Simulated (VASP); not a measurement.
# Be2Ag (P6/mmm) in VASP: a series of runs

Runs on Be2Ag. Level: PBE. Tasks: single point, relaxation of cell and atoms.

Program: VASP 6.6.1. These are calculated values, not measurements. Logs are shortened: lines on timing, memory, paths and dates and some standing lists are left out, and cuts for length are marked.

### Step 1. The cell of the first run

It takes space group P6/mmm (No. 191, hexagonal). The conventional cell has a = 3.885 Å, b = 3.885 Å, c = 2.639 Å, α = 90.00°, β = 90.00°, γ = 120.00°. Be (site symmetry -6m2) has 5 Be at 2.24 to 2.64 Å and 6 Ag at 2.60 Å within 3.0 Å. Within 3.4 Å of Ag (site symmetry 6/mmm) lie 12 Be at 2.60 Å and 2 Ag at 2.64 Å.

The cell was generated, and may not be a known phase.

### Step 2. Single point, PBE

Input file INCAR:

```
PREC = Accurate
ENCUT = 520
EDIFF = 1E-6
ISMEAR = 0
SIGMA = 0.1
LREAL = False
LASPH = True
NELM = 100
ALGO = Normal
ISIF = 2
LWAVE = False
LCHARG = True
GGA = PE
LELF = True
LVHAR = True
NBANDS = 14
```

Input file KPOINTS:

```
regular mesh
0
Gamma
  15 15 18
```

Input file POSCAR:

```
Be2Ag
1.0
    3.8853653577      0.0000000000      0.0000000000
   -1.9426826788      3.3648251027      0.0000000000
    0.0000000000      0.0000000000      2.6391793836
Be Ag
2 1
Direct
    0.3333333333      0.6666666667      0.5000000000
    0.6666666667      0.3333333333      0.5000000000
    0.0000000000      0.0000000000      0.0000000000
```

Potentials or basis: VASP PAW PBE potentials, release 64 (Be, Ag).

On the command line:

```sh
> cat potpaw_PBE.64/Be/POTCAR potpaw_PBE.64/Ag/POTCAR > POTCAR
> mpirun -np 1 vasp_std > vasp.out
```

OUTCAR:

```text
PREC = Accurate
   ENCUT = 520
   EDIFF = 1E-6
   ISMEAR = 0
   LREAL = False
   LASPH = True
   NELM = 100
   ISIF = 2
   GGA = PE

 ion  position               nearest neighbor table
   1  0.333  0.667  0.500-   2 2.24   2 2.24   2 2.24   3 2.60   3 2.60   3 2.60   3 2.60   3 2.60
                             3 2.60
   2  0.667  0.333  0.500-   1 2.24   1 2.24   1 2.24   3 2.60   3 2.60   3 2.60   3 2.60   3 2.60
                             3 2.60
   3  0.000  0.000  0.000-   1 2.60   2 2.60   1 2.60   2 2.60   1 2.60   1 2.60   2 2.60   2 2.60
                             2 2.60   2 2.60   1 2.60   1 2.60

  LATTYP: Found a hexagonal cell.
 ALAT       =     3.8853653577
 C/A-ratio  =     0.6792615728

  Lattice vectors:

 A1 = (   3.8853653577,   0.0000000000,   0.0000000000)
 A2 = (  -1.9426826788,   3.3648251027,   0.0000000000)
 A3 = (   0.0000000000,   0.0000000000,   2.6391793836)

Analysis of symmetry for initial positions (statically):
=====================================================================
 Subroutine PRICEL returns:
 Original cell was already a primitive cell.

 Routine SETGRP: Setting up the symmetry group for a
 hexagonal supercell.

 Subroutine GETGRP returns: Found 24 space group operations
 (whereof 24 operations were pure point group operations)
 out of a pool of 24 trial point group operations.

The static configuration has the point symmetry D_6h.

Analysis of symmetry for dynamics (positions and initial velocities):
=====================================================================
 Subroutine PRICEL returns:
 Original cell was already a primitive cell.

 Routine SETGRP: Setting up the symmetry group for a
 hexagonal supercell.

 Subroutine GETGRP returns: Found 24 space group operations
 (whereof 24 operations were pure point group operations)
 out of a pool of 24 trial point group operations.

The dynamic configuration has the point symmetry D_6h.

 Subroutine INISYM returns: Found 24 space group operations
 (whereof 24 operations are pure point group operations),
 and found     1 'primitive' translations

----------------------------------------------------------------------------------------

                                     Primitive cell

  volume of cell :      34.5035

  direct lattice vectors                    reciprocal lattice vectors
     3.885365358  0.000000000  0.000000000     0.257376053  0.148596133  0.000000000
    -1.942682679  3.364825103  0.000000000     0.000000000  0.297192267  0.000000000
     0.000000000  0.000000000  2.639179384     0.000000000  0.000000000  0.378905658

  length of vectors
     3.885365358  3.885365358  2.639179384     0.297192267  0.297192267  0.378905658

  position of ions in fractional coordinates (direct lattice)
     0.333333333  0.666666667  0.500000000
     0.666666667  0.333333333  0.500000000
     0.000000000  0.000000000  0.000000000

  ion indices of the primitive-cell ions
   primitive index   ion index
                 1           1
                 2           2
                 3           3

----------------------------------------------------------------------------------------

 KPOINTS: regular mesh

Automatic generation of k-mesh.
 Grid dimensions read from file:
 generate k-points for:   15   15   18

 Generating k-lattice:

  Cartesian coordinates                     Fractional coordinates (reciprocal lattice)
     0.017158404  0.009906409  0.000000000     0.066666667  0.000000000  0.000000000
     0.000000000  0.019812818  0.000000000     0.000000000  0.066666667  0.000000000
     0.000000000  0.000000000  0.021050314     0.000000000  0.000000000  0.055555556

  Length of vectors
     0.019812818  0.019812818  0.021050314

  Shift w.r.t. Gamma in fractional coordinates (k-lattice)
     0.000000000  0.000000000  0.000000000

 Subroutine IBZKPT returns following result:
 ===========================================

 Found    270 irreducible k-points:

 Following reciprocal coordinates:
            Coordinates               Weight
  0.000000  0.000000  0.000000      1.000000
  0.066667  0.000000  0.000000      6.000000
  0.133333  0.000000  0.000000      6.000000
  0.200000 -0.000000  0.000000      6.000000
  0.266667  0.000000  0.000000      6.000000
  0.333333 -0.000000  0.000000      6.000000
[... 16 lines left out ...]
  0.333333  0.200000  0.000000     12.000000
  0.400000  0.200000  0.000000      6.000000
 [... further k-points ...]
   k-points           NKPTS =    270   k-points in BZ     NKDIM =    270   number of bands    NBANDS=     14
   number of dos      NEDOS =    301   number of ions     NIONS =      3
   total plane-waves  NPLWV =  18000
   dimension x,y,z NGX =    30 NGY =   30 NGZ =   20
   dimension x,y,z NGXF=    60 NGYF=   60 NGZF=   40
   ions per type =               2   1
   NGX,Y,Z   is equivalent  to a cutoff of  12.84, 12.84, 12.60 a.u.
   NGXF,Y,Z  is equivalent  to a cutoff of  25.67, 25.67, 25.20 a.u.
 SYSTEM =  unknown system
   PREC   = accura    normal or accurate (medium, high low for compatibility)
   ISTART =      0    job   : 0-new  1-cont  2-samecut
   ICHARG =      2    charge: 1-file 2-atom 10-const
   ISPIN  =      1    spin polarized calculation?
   LNONCOLLINEAR =      F non collinear calculations
   LSORBIT =      F    spin-orbit coupling
   LASPH  =      T    aspherical Exc in radial PAW
   ENCUT  =  520.0 eV  38.22 Ry    6.18 a.u.   7.22  7.22  4.91*2*pi/ulx,y,z
   NELM   =    100;   NELMIN=  2; NELMDL= -5     # of ELM steps
   EDIFF  = 0.1E-05   stopping-criterion for ELM
   LREAL  =      F    real-space projection
   EDIFFG = 0.1E-04   stopping-criterion for IOM
   NSW    =      0    number of steps for IOM
   IBRION =     -1    ionic relax: 0-MD 1-quasi-New 2-CG
   NFREE  =      0    steps in history (QN), initial steepest desc. (CG)
   ISIF   =      2    stress and relaxation
   ISYM   =      2    0-nonsym 1-usesym 2-fastsym
   POTIM  = 0.5000    time-step for ionic-motion
   TEBEG  =    0.0;   TEEND  =   0.0 temperature during run
   PSTRESS=    0.0 pullay stress
   NELECT =      15.0000    total number of electrons
   NUPDOWN=      -1.0000    fix difference up-down
   EMIN   =  10.00;   EMAX   =-10.00  energy-range for DOS
   EFERMI =   0.00;   METHOD = LEGACY
   ISMEAR =     0;   SIGMA  =   0.10  broadening in eV -4-tet -1-fermi 0-gaus
   EFERMI_NEDOS =   21; number of points for ismear=-14 and -15
   IALGO  =     38    algorithm
   IMIX   =      4    mixing-type and parameters
     AMIX     =   0.40;   BMIX     =  1.00
     AMIX_MAG =   1.60;   BMIX_MAG =  1.00
  volume/ion in A,a.u.               =      11.50        77.61
  Fermi-wavevector in a.u.,A,eV,Ry     =   1.240178  2.343597 20.926338  1.538042
  Thomas-Fermi vector in A             =   2.374630
   LORBIT       =      0    0 simple, 1 ext, 2 COOP (PROOUT), +10 PAW based schemes
   GGA     = PE    functional components
   LHFCALC =     F    Hartree Fock is set to
   AEXX    =    0.0000 exact exchange contribution
   IVDW    =     0    specifies the selected vdW correction
   LEPSILON=     F    determine dielectric tensor
   LRPA    =     F    only Hartree local field effects (RPA)
 non-spin polarized calculation
 Gauss-broadening in eV      SIGMA  =   0.10
  energy-cutoff  :      520.00
  volume of cell :       34.50
 maximum number of plane-waves:       951
 NGX is ok and might be reduce to    30
   NGX = 15   NGY = 15   NGZ =  9

 number of electron      15.0000004 magnetization

 Free energy of the ion-electron system (eV)
  ---------------------------------------------------
  ext. energy  EPLUGINS =         0.00000000
  ---------------------------------------------------
  free energy    TOTEN  =        -9.50302231 eV

  energy without entropy =       -9.50016399  energy(sigma->0) =       -9.50159315

 E-fermi :   7.9107     XC(G=0): -11.2898

 val. band max:        7.9106391859   @ k =   0.1333   0.0000   0.3333
 cond. band min:       7.9142613417   @ k =   0.2000  -0.0000   0.2778
 fundamental gap:      0.0036221559
 Fermi energy:         7.9107405972

 k-point     1 :       0.0000    0.0000    0.0000
  band No.  band energies     occupation
      1      -2.0754      2.00000
      2       0.6483      2.00000
      3       1.3166      2.00000
      4       1.3166      2.00000
      5       3.1155      2.00000
      6       3.1155      2.00000
      7       9.8736      0.00000
      8       9.8736      0.00000
      9       9.9515      0.00000
     10       9.9515      0.00000
     11      11.9860      0.00000
     12      14.5531      0.00000
     13      16.5036      0.00000
     14      21.0773      0.00000

 k-point     2 :       0.0667    0.0000    0.0000
  band No.  band energies     occupation
      1      -2.0223      2.00000
      2       0.6516      2.00000
      3       1.3001      2.00000
      4       1.3457      2.00000
      5       3.1087      2.00000
      6       3.1144      2.00000
      7       8.8346      0.00000
      8       8.9680      0.00000
      9      10.7013      0.00000
     10      10.9307      0.00000
     11      12.2215      0.00000
     12      14.6224      0.00000
     13      16.7293      0.00000
     14      20.9598      0.00000

 k-point     3 :       0.1333    0.0000    0.0000
  band No.  band energies     occupation
      1      -1.8651      2.00000
      2       0.6611      2.00000
      3       1.2546      2.00000
      4       1.4312      2.00000
      5       3.0895      2.00000
      6       3.1112      2.00000
      7       7.6716      1.99928
      8       8.1008      0.00720
      9      11.0395      0.00000
     10      12.0206      0.00000
     11      12.9001      0.00000
     12      14.8263      0.00000
     13      17.3813      0.00000
     14      20.6412      0.00000
[... 324 lines left out ...]
 k-point    23 :       0.3333    0.2000    0.0000
  band No.  band energies     occupation
      1      -0.0923      2.00000
      2       0.8202      2.00000
      3       0.9928      2.00000
      4       2.5070      2.00000
      5       2.9877      2.00000
      6       3.0585      2.00000
      7       3.0849      2.00000
      8       4.4444      2.00000
      9      12.9059      0.00000
     10      15.2284      0.00000
     11      17.1801      0.00000
     12      17.6071      0.00000
     13      18.3127      0.00000
     14      19.3329      0.00000

 k-point    24 :       0.4000    0.2000    0.0000
  band No.  band energies     occupation
      1       0.0267      2.00000
      2       0.8333      2.00000
      3       1.0337      2.00000
      4       2.7092      2.00000
      5       2.7096      2.00000
      6       2.9851      2.00000
      7       3.0551      2.00000
      8       4.3018      2.00000
      9      12.8891      0.00000
     10      16.3276      0.00000
     11      16.4904      0.00000
     12      17.4817      0.00000
     13      18.0450      0.00000
     14      19.8206      0.00000

 [... further k-points ...]
[... 5 lines left out ...]
  --------------------------------------------------------------------------------------
  -------------------------------------------------------------------------------------
  Total       -0.0003848     -0.0003848     -0.0597271     -0.0000000      0.0000000      0.0000000
  in kB       -0.0178665     -0.0178665     -2.7734417     -0.0000000      0.0000000      0.0000000
  external PRESSURE =      -0.9363916 kB  Pullay stress =       0.0000000 kB

 VOLUME and BASIS-vectors are now :
 -----------------------------------------------------------------------------
  energy-cutoff  :      520.00
  volume of cell :       34.50
      direct lattice vectors                 reciprocal lattice vectors
     3.885365358  0.000000000  0.000000000     0.257376053  0.148596133  0.000000000
    -1.942682679  3.364825103  0.000000000     0.000000000  0.297192267  0.000000000
     0.000000000  0.000000000  2.639179384     0.000000000  0.000000000  0.378905658

 POSITION                                       TOTAL-FORCE (eV/Angst)
 -----------------------------------------------------------------------------------
     -0.00000      2.24322      1.31959         0.000000     -0.000000     -0.000000
      1.94268      1.12161      1.31959        -0.000000      0.000000      0.000000
      0.00000      0.00000      0.00000        -0.000000      0.000000     -0.000000
 -----------------------------------------------------------------------------------
    total drift:                                0.000000     -0.000000      0.000000

  FREE ENERGIE OF THE ION-ELECTRON SYSTEM (eV)
  ---------------------------------------------------
  free  energy   TOTEN  =        -9.5030223074 eV

  energy  without entropy=       -9.5001639949  energy(sigma->0) =       -9.50159315
```

Wall time 48 s (1 thread of Intel Xeon 6975P-C (Granite Rapids), shared host); peak memory 0.25 GiB.

Results:

| Item | Value |
| --- | --- |
| Free energy | -9.5030 eV |
| Pressure | -0.1 GPa |
| Band gap on the k mesh | zero (an odd number of electrons rules out a gap without spin polarisation) |

### Step 3. Relaxation of cell and atoms, PBE

This run uses another cell than the first one, of 11.53 Å³/atom.

Input file INCAR:

```
SYSTEM = Be2Ag
PREC = Accurate
ENCUT = 600
EDIFF = 1E-6
ISMEAR = 0
SIGMA = 0.1
LREAL = .False.
LASPH = .True.
NELM = 100
ALGO = Normal
ISIF = 3
LWAVE = .False.
LCHARG = .False.
GGA = PE
IBRION = 2
NSW = 100
EDIFFG = -0.01
```

Input file KPOINTS:

```
regular mesh
0
Gamma
  15 15 18
  0 0 0
```

Input file POSCAR:

```
Be2Ag
1.0
    3.9092218788      0.0000000000      0.0000000000
   -1.9546109394      3.3854854561      0.0000000000
    0.0000000000      0.0000000000      2.6128466644
Be Ag
2 1
Direct
    0.3333333333      0.6666666667      0.5000000000
    0.6666666667      0.3333333333      0.5000000000
    0.0000000000      0.0000000000      0.0000000000
```

Potentials or basis: VASP PAW PBE potentials, release 64 (Be, Ag).

On the command line:

```sh
> cat potpaw_PBE.64/Be/POTCAR potpaw_PBE.64/Ag/POTCAR > POTCAR
> mpirun -np 1 vasp_std > vasp.out
```

Run time: 90 s. Hardware: 1 thread of Intel Xeon 6975P-C (Granite Rapids), shared host; peak memory 0.28 GiB.

Results (log left out):

```yaml
Free_energy: -9.5030 eV
Relaxed_volume: 11.50 Å³/atom
Relaxed_cell: a = 3.888 Å, b = 3.888 Å, c = 2.637 Å, α = 90.00°, β = 90.00°, γ = 120.00°
Space_group_after_relaxing_to_0.1_Å: P6/mmm (No. 191)
Energy_gained_by_relaxing: 0.9 meV/atom
Ionic_steps: 4
Pressure_after_relaxing: -0.1 GPa
Band_gap_on_the_k_mesh: zero (an odd number of electrons rules out a gap without spin polarisation)
```

The path:
```tsv
step	energy change (eV)	largest force (eV/Å)	pressure (GPa)	volume (Å³)
1	0.0000	0.0000	-0.12	34.58
2	-0.0023	0.0000	-0.13	34.54
3	-0.0026	0.0000	-0.11	34.51
4	-0.0026	0.0000	-0.10	34.51
```

Final structure:
```cif
data_structure
_symmetry_space_group_name_H-M 'P 1'
_symmetry_Int_Tables_number 1
_cell_length_a 3.8877
_cell_length_b 3.8877
_cell_length_c 2.6366
_cell_angle_alpha 90.000
_cell_angle_beta 90.000
_cell_angle_gamma 120.000
_cell_volume 34.51
loop_
_atom_site_label
_atom_site_type_symbol
_atom_site_fract_x
_atom_site_fract_y
_atom_site_fract_z
_atom_site_occupancy
Be1 Be 0.33333 0.66667 0.50000 1
Be2 Be 0.66667 0.33333 0.50000 1
Ag1 Ag 0.00000 0.00000 0.00000 1
```

Levels at points of the mesh, in eV from the Fermi level:
```csv
k point,band 4,band 5,band 6,band 7,band 8,band 9,band 10,band 11
"(0.00, 0.00, 0.00)",-6.60,-4.79,-4.79,1.95,1.95,2.03,2.03,4.05
"(0.00, 0.00, 0.50)",-5.67,-5.67,-4.74,-1.93,2.17,2.17,3.97,8.85
```
